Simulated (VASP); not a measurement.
ZnS (wurtzite) is relaxed at rising pressure, each step from the one before. Symmetry mostly holds the structure type, and other phases were not tried. The mesh follows the cell, and a change of mesh leaves a small step in the series.

Given:

```
ZnS
1.0
    1.89379    -3.28014     0.00000
    1.89379     3.28014     0.00000
    0.00000     0.00000     6.21063
Zn S
2 2
Direct
  0.66667   0.33333   0.50024
  0.33333   0.66667   0.00024
  0.66667   0.33333   0.87476
  0.33333   0.66667   0.37476
```

Computed with PBEsol GGA, VASP's PBE PAW potentials (set 64) (plane waves; VASP). Settings: 500 eV cut-off, 7×7×4 Γ-centred mesh, Gaussian smearing of 0.050 eV, potentials Zn S.

```
P (GPa)  V (Å³/atom)  H − H(0) (eV/atom)  space group  k-mesh
-------  -----------  ------------------  -----------  ------
0              19.29               0.000       P6_3mc   7×7×4
5              18.22               0.584       P6_3mc   7×7×4
10             17.39               1.140       P6_3mc   7×7×4
20             16.19               2.187       P6_3mc   7×7×4
30             15.29               3.168       P6_3mc   7×7×4
45             14.29               4.551       P6_3mc   8×8×4
```

Pressures at which the relaxation failed are left out.

The compound is ZnS in the wurtzite structure, the high-temperature form.
